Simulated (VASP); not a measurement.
A cell of LiF (rock salt) near equilibrium:

```xyz
2
Lattice="0.0000 2.0277 2.0277 2.0277 0.0000 2.0277 2.0277 2.0277 0.0000" Properties=species:S:1:pos:R:3 pbc="T T T"
Li     0.0000     0.0000     0.0000
F      2.0277     2.0277     2.0277
```

Method: PBE GGA, VASP's PBE PAW potentials (set 64) (plane waves; VASP 6.6.1).

```json
[
 {"run": "as it is", "σxx": "-0.14", "σyy": "-0.14", "σzz": "-0.14", "largest shear component, with its sign (GPa)": "0.00", "gap (eV)": "8.91"},
 {"run": "after one change", "σxx": "-1.01", "σyy": "-2.15", "σzz": "-1.01", "largest shear component, with its sign (GPa)": "0.00", "gap (eV)": "8.71"}
]
```
Stress is in GPa, positive when the cell is compressed; gaps are those on the k-mesh, and 0.00 means metallic.

Question: Name the change that produced these shifts.
A) uniaxial strain of +2.0 % along y
B) shear strain γ_xz = +4.0 %
C) biaxial strain of -0.5 % in the yz plane
D) shear strain γ_xz = -4.0 %

Answer: A, uniaxial strain of +2.0 % along y

The compound is LiF in the rock salt structure.
